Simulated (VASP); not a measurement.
These are HSE06 screened hybrid, VASP's PBE PAW potentials (set 64) (plane waves; VASP 6.6.1) values and carry that method's errors.

A VASP calculation is set up with these files.

INCAR:
```
AEXX = 0.25
ALGO = Normal
EDIFF = 1E-5
ENCUT = 400
GGA = PE
HFSCREEN = 0.2
ISIF = 0
ISMEAR = 0
ISYM = 0
LASPH = .TRUE.
LCHARG = .FALSE.
LHFCALC = .TRUE.
LMAXMIX = 4
LREAL = Auto
LWAVE = .FALSE.
NELECT = 260.0
NELM = 50
NELMIN = 4
PREC = Normal
PRECFOCK = Fast
SIGMA = 0.05
SYSTEM = Ga32As32H
```

File POSCAR:
```
Ga32As32H
1.0
 11.5222104212   0.0000000000   0.0000000000
  0.0000000000  11.5222104212   0.0000000000
  0.0000000000   0.0000000000  11.5222104212
Ga As H
32 32 1
Cart
  5.7905155052   0.0136854444   0.0137447365
  8.6259686522   2.8505683928   0.0135377550
  8.6250640942   0.0151753676   2.8510745785
  0.0014652518  11.5216747214  11.5208685261
  2.8755796400   2.8756021556  11.4913442527
  5.7677769219   5.7666345512  11.4925452080
  8.6429506528   8.6423439946  11.5221160485
  2.8738176866  11.4909360795   2.8727764026
  5.6606357989   2.9739976754   2.9742664735
  8.6702680324   5.7659029542   2.8729989645
  5.7674345186  11.4923717239   5.7667016484
  8.6689076580   2.8726031927   5.7671861539
  8.6444294237  11.5178070645   8.6429831674
  0.0131398193   5.7897978248   0.0127074380
  2.8524204764   8.6250902611   0.0121405061
 11.4910895289   2.8736436287   2.8735256251
  2.9693808247   5.6646233836   2.9698706258
  5.7650753242   8.6681032822   2.8728067947
  0.0132319209   0.0135293484   5.7920589790
  2.9833774748   2.9823139943   5.6567289343
  5.6544550790   5.6523407119   5.6541784423
  8.6233721797   8.6232297894   5.7896636912
  2.8500255930   0.0148734188   8.6243025994
  5.7669519039   2.8719248721   8.6692244531
  8.6232524340   5.7882386876   8.6231463709
  0.0149778988   8.6254901717   2.8501608718
 11.4922442825   5.7647126891   5.7641929060
  2.8734197072   8.6696896036   5.7645325566
  0.0156664442   2.8491827088   8.6246042163
  2.8723714465   5.7665314043   8.6697788466
  5.7900170659   8.6239656127   8.6229212880
 11.5215376025   8.6402444417   8.6422910363
  7.1566044291   1.4836351974   1.4826231060
 10.0814177299   4.3200220110   1.4184639806
 10.0808167925   1.4184223266   4.3213497234
  1.4421009219   1.4423351338   1.4404538461
  4.3201728252   4.3220178134   1.3915346679
  7.2004217604   7.1998925406   1.4408987636
 10.0827441933  10.0827451819   1.4402153997
  4.3198855719   1.3888877154   4.3175371138
  7.2484474937   4.3153790718   4.3160556779
 10.0812544441   7.2201218769   4.3198275737
  7.2012808414   1.4384673813   7.2013940851
 10.0811265430   4.3200001107   7.2197682119
 10.0825852582   1.4392998414  10.0821447953
  1.4817800247   7.1572097392   1.4808956594
  4.3204932418  10.0797511471   1.4175584754
  1.3906850305   4.3196687066   4.3165672537
  4.3144674011   7.2472298242   4.3151591082
  7.2195561168  10.0801629301   4.3200048740
  1.4845013231   1.4844648530   7.1535560141
  4.3182752462   4.3171226069   7.2521394208
  7.1519111206   7.1519908278   7.1514493426
 10.0813799048  10.0786688889   7.2008341564
  4.3202510564   1.4177645271  10.0812871395
  7.2203029796   4.3195966605  10.0813228100
 10.0797086290   7.2004317086  10.0804144773
  1.4181018041  10.0813254497   4.3203241983
  1.4401778223   7.1996405372   7.1986704143
  4.3205430857  10.0810547988   7.2195219569
  1.4181100816   4.3200986833  10.0817591284
  4.3207394391   7.2197898103  10.0807776412
  7.2007222112  10.0799837955  10.0816774152
  1.4401643598  10.0811833221  10.0810873018
  4.3211685021   4.3164476036   4.3305534853
```

File KPOINTS:
```
kpoints
0
gamma
 1 1 1
```

POTCAR, in this order: Ga As H (PBE.64 set). Program: vasp_gam. Read from the step before: WAVECAR.

Output of the run:

OUTCAR:
```
 ion  position               nearest neighbor table
   1  0.503  0.001  0.001-  33 2.49  63 2.49  55 2.50  47 2.50
   2  0.749  0.247  0.001-  33 2.49  45 2.50  56 2.50  34 2.50
   3  0.749  0.001  0.247-  33 2.49  39 2.50  35 2.50  50 2.50
   4  0.000  1.000  1.000-  64 2.49  45 2.49  39 2.49  36 2.50
   5  0.250  0.250  0.997-  61 2.49  55 2.49  37 2.49  36 2.50
   6  0.501  0.500  0.997-  56 2.49  62 2.49  37 2.49  38 2.50
   7  0.750  0.750  1.000-  63 2.49  57 2.49  39 2.49  38 2.50
   8  0.249  0.997  0.249-  40 2.49  58 2.49  47 2.49  36 2.50
   9  0.491  0.258  0.258-  40 2.47  37 2.47  41 2.47  33 2.59
  10  0.752  0.500  0.249-  34 2.49  42 2.49  41 2.49  38 2.50
  11  0.501  0.997  0.500-  50 2.49  60 2.49  40 2.49  43 2.50
  12  0.752  0.249  0.501-  35 2.49  44 2.49  41 2.49  43 2.50
  13  0.750  1.000  0.750-  54 2.49  63 2.49  45 2.49  43 2.50
  14  0.001  0.502  0.001-  46 2.49  57 2.49  61 2.50  34 2.50
  15  0.248  0.749  0.001-  46 2.49  64 2.50  62 2.50  47 2.50
  16  0.997  0.249  0.249-  48 2.49  34 2.49  35 2.49  36 2.50
  17  0.258  0.492  0.258-  48 2.47  37 2.47  49 2.47  46 2.58
  18  0.500  0.752  0.249-  47 2.49  49 2.49  50 2.49  38 2.50
  19  0.001  0.001  0.503-  51 2.49  54 2.49  35 2.50  58 2.50
  20  0.259  0.259  0.491-  52 2.47  40 2.47  48 2.47  51 2.59
  21  0.491  0.491  0.491-  41 2.47  52 2.47  49 2.48  53 2.59
  22  0.748  0.748  0.502-  53 2.49  54 2.50  50 2.50  42 2.50
  23  0.247  0.001  0.748-  51 2.49  64 2.50  55 2.50  60 2.50
  24  0.501  0.249  0.752-  52 2.49  55 2.49  56 2.49  43 2.50
...
```

OSZICAR:
```
       N       E                     dE             d eps       ncg     rms          rms(c)
DAV:   1    -0.306054619338E+03   -0.30605E+03   -0.21899E+01   330   0.124E+01    0.136E+01
DAV:   2    -0.306176085956E+03   -0.12147E+00   -0.54309E-01   354   0.115E+00    0.901E+00
DAV:   3    -0.306122558214E+03    0.53528E-01   -0.32321E-02   360   0.315E-01    0.529E+00
DAV:   4    -0.306103124223E+03    0.19434E-01   -0.15191E-02   354   0.201E-01    0.299E+00
DAV:   5    -0.306097113293E+03    0.60109E-02   -0.43016E-03   363   0.104E-01    0.168E+00
DAV:   6    -0.306095025887E+03    0.20874E-02   -0.92237E-04   369   0.538E-02    0.941E-01
DAV:   7    -0.306094298576E+03    0.72731E-03   -0.28209E-04   360   0.325E-02    0.518E-01
DAV:   8    -0.306094067920E+03    0.23066E-03   -0.10417E-04   369   0.202E-02    0.282E-01
DAV:   9    -0.306094002675E+03    0.65244E-04   -0.33772E-05   297   0.119E-02    0.153E-01
DAV:  10    -0.306093988391E+03    0.14284E-04   -0.12082E-05   189   0.756E-03    0.834E-02
DAV:  11    -0.306093988260E+03    0.13132E-06   -0.49107E-06   171   0.463E-03
   1 F= -.30609399E+03 E0= -.30609399E+03  d E =-.919485E-15
```

### OUTCAR
```
------------------------ aborting loop because EDIFF is reached ----------------------------------------
  volume of cell :     1529.70
      direct lattice vectors                 reciprocal lattice vectors
    11.522210421  0.000000000  0.000000000     0.086788903  0.000000000  0.000000000
     0.000000000 11.522210421  0.000000000     0.000000000  0.086788903  0.000000000
     0.000000000  0.000000000 11.522210421     0.000000000  0.000000000  0.086788903
  FREE ENERGIE OF THE ION-ELECTRON SYSTEM (eV)
  ---------------------------------------------------
  free  energy   TOTEN  =      -306.0939882598 eV

  energy  without entropy=     -306.0939882598  energy(sigma->0) =     -306.09398826

  exchange ACFDT corr.  =         0.00000000  see jH, gK, PRB 81, 115126
```
(Selected blocks of OUTCAR.)

The cell is charged, with a uniform compensating background. The supercell is sampled at Γ alone, which is coarse: total energies, pressure and levels can be off, energies of defects by several tenths of an eV.

The cell is a supercell with a defect, built from GaAs (zinc blende): H_i (interstitial hydrogen), charge -3. The hydrogen can bind only one extra electron (as H⁻), so the other two fill the bottom of the host's conduction band: this is no true charge state of the defect, and the energy shouldn't be used as one. The cell's shape comes from a PBE relaxation. The run is not spin-polarised, so no state with unpaired spins was tried.
